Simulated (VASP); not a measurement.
From VASP inputs to the unnamed code: NaTlS2 (strained I-III-VI2 ordering on zincblende lattice)

INCAR

```
ISMEAR = -1
NSW = 0
LCHARG = .FALSE.
EDIFF = 1E-7
NBANDS = 24
LREAL = .FALSE.
PREC = Accurate
SIGMA = 0.02
NELM = 120
GGA = PE
IBRION = -1
ISIF = 2
LWAVE = .FALSE.
ENCUT = 520
LASPH = .TRUE.
```

KPOINTS

```
KPOINTS created by Atomic Simulation Environment
0
Gamma
8 8 8
0 0 0
```

KPOINTS_OPT

```
special points
9
Reciprocal
0.0000000000 0.0000000000 0.0000000000 1
-0.5000000000 -0.5000000000 -0.5000000000 1
-0.5000000000 -0.1848754029 -0.8151245971 1
-0.1848754029 0.1848754029 -0.5000000000 1
0.0000000000 0.0000000000 -0.5000000000 1
0.0000000000 0.3424377014 -0.3424377014 1
-0.3424377014 0.0000000000 -0.6575622986 1
-0.5000000000 0.0000000000 -0.5000000000 1
0.2154950000 0.2154950000 0.2154950000 1
```

POSCAR

```
Na Tl S
 1.0000000000000000
     2.1729102808689498    1.2545303356012603    7.5909413459972459
    -2.1729102808689498    1.2545303356012603    7.5909413459972459
     0.0000000000000000   -2.5090606711525196    7.5909413460055086
 Na  Tl  S
   1   1   2
Cartesian
  2.1729102808689493  1.2545303356015758  7.7347817820981595
 -0.0000000000000001  0.0000000000244596 11.1401950423621781
  0.0000000000000000  0.0000000000191592  8.7261139284282034
 -0.0000000000000000  0.0000000000435656 19.8422926573314271
```

VASP ran with the recommended PBE PAW datasets (32 valence electrons in the cell).

Task: Write an unnamed-code input for this cell and level of theory.

Result: 

```yaml
crystal:
  lattice:
    - [2.1729102809, 1.2545303356, 7.590941346]
    - [-2.1729102809, 1.2545303356, 7.590941346]
    - [0.0, -2.5090606712, 7.590941346]
  atoms:
    - { symbol: Na, position: [1.0063163197, 0.0063163197, 0.0063163197] }
    - { symbol: Tl, position: [0.4891881228, 0.4891881228, 0.4891881228] }
    - { symbol: S, position: [0.3831810194, 0.3831810194, 0.3831810194] }
    - { symbol: S, position: [0.8713145381, 0.8713145381, 0.8713145381] }
kpoints:
  mp_grid: { grid: [8, 8, 8] }
  band_path:
    path:
      - [0.0, 0.0, 0.0]
      - [-0.5, -0.5, -0.5]
      - [-0.5, -0.1848754029, -0.8151245971]
      - [-0.1848754029, 0.1848754029, -0.5]
      - [0.0, 0.0, -0.5]
      - [0.0, 0.3424377014, -0.3424377014]
      - [-0.3424377014, 0.0, -0.6575622986]
      - [-0.5, 0.0, -0.5]
      - [0.215495, 0.215495, 0.215495]
    npoints: 1
hamiltonian:
  xc: pbe
scf:
  occupations: { method: fermi_dirac, width: 0.02 }
  n_extra_bands: 5
output:
  forces: true
  stress: true
  eigenvalues: true
```

Other inputs would serve too.

|  | VASP | unnamed code |
| --- | --- | --- |
| gap between bands v and c | -0.01 eV (bands overlap: a metal) | 0.00 eV |
| least direct gap | 0.00 eV | 0.00 eV |
| pressure | -0.9 GPa | -0.9 GPa |
| largest force | 0.18 eV/Å | 0.21 eV/Å |

Datasets and cutoffs are each program's own. VASP's cell holds 32 valence electrons and the unnamed code's 34. The unnamed code's stress includes a Pulay correction; VASP's doesn't.

Timing: the PBE single point behind this (4 atoms in its input) took 7.9 min of wall time on one MPI rank of Intel Xeon Platinum 8488C. Launch command: `mpirun -np 1 vasp_std`. The host was shared with other jobs, which can slow a run.
